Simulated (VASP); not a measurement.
Method: LDA (Ceperley-Alder, Perdew-Zunger), VASP's LDA PAW potentials (set 64) (plane waves; VASP).

VASP ran on this input.

INCAR:
```
ALGO = Normal
EDIFF = 1E-6
ENCUT = 400
ISIF = 2
ISMEAR = -1
ISPIN = 2
LASPH = .True.
LCHARG = .False.
LMAXMIX = 4
LORBIT = 11
LREAL = .False.
LWAVE = .False.
NELM = 100
PREC = Accurate
SIGMA = 0.01
SYSTEM = MnTlF3
```

KPOINTS:
```
Automatic mesh
0
Gamma
4 4 4
0 0 0
```

POSCAR:
```
MnTlF3
1
    2.9952900000    -2.9950950000     0.0000000000
    2.9952900000     2.9950950000     0.0000000000
   -0.0018550000     0.0000000000     4.2336900000
Mn Tl F
1 1 3
Direct
  0.4977700000   0.4977700000   0.4880900000
  0.9955200000   0.9955200000   0.9906800000
  0.9980800000   0.4975200000   0.4864200000
  0.4975200000   0.9980800000   0.4864200000
  0.5007800000   0.5007800000   0.9876700000
```

POTCAR, in this order: Mn_pv Tl_d F (LDA.64 set). Program: vasp_std. The INCAR's line for the spin-polarised start is left out here.

At this cut-off the stress carries a Pulay error, which pulls relaxed volumes low. The run has a spin-polarised start. With one Mn per cell, the order is ferromagnetic. Other spin orders were not tried in this run. Unless said otherwise, spin-orbit coupling is left out, though it shifts the bands of the heavy elements here.

Task: Estimate the energy per atom (σ→0), cell moment, pressure, band gap (on the k-mesh).

Result: 
```yaml
energy per atom (σ→0): -5.937 eV/atom
cell_moment: 5.00 μB
band gap (on the k-mesh): 0.70 eV
pressure: -12.26 GPa
```

### OSZICAR
```
...
DAV:   9    -0.296836052361E+02    0.41344E-01   -0.10234E-01  3152   0.270E+00    0.622E-01
DAV:  10    -0.296831415942E+02    0.46364E-03   -0.27419E-02  2910   0.136E+00    0.316E-01
DAV:  11    -0.296832991348E+02   -0.15754E-03   -0.91416E-04  3054   0.227E-01    0.820E-02
DAV:  12    -0.296833270148E+02   -0.27880E-04   -0.52171E-05  3206   0.654E-02    0.354E-02
DAV:  13    -0.296833422798E+02   -0.15265E-04   -0.15505E-05  3084   0.263E-02    0.161E-02
DAV:  14    -0.296833442022E+02   -0.19224E-05   -0.39836E-06  2626   0.144E-02    0.413E-03
DAV:  15    -0.296833442602E+02   -0.57954E-07   -0.41849E-07  1464   0.488E-03
   1 F= -.29683344E+02 E0= -.29683344E+02  d E =-.409328E-15  mag=     5.0000
```

The structure comes from a computed database's MnTlF3 entry; how it stands against other phases isn't given here. The cell was not relaxed at this level. The run is one of a series of settings (GGA removed, POTCAR Mn_pv Tl_d F (LDA.64 set) against the base run), some of them coarse on purpose.
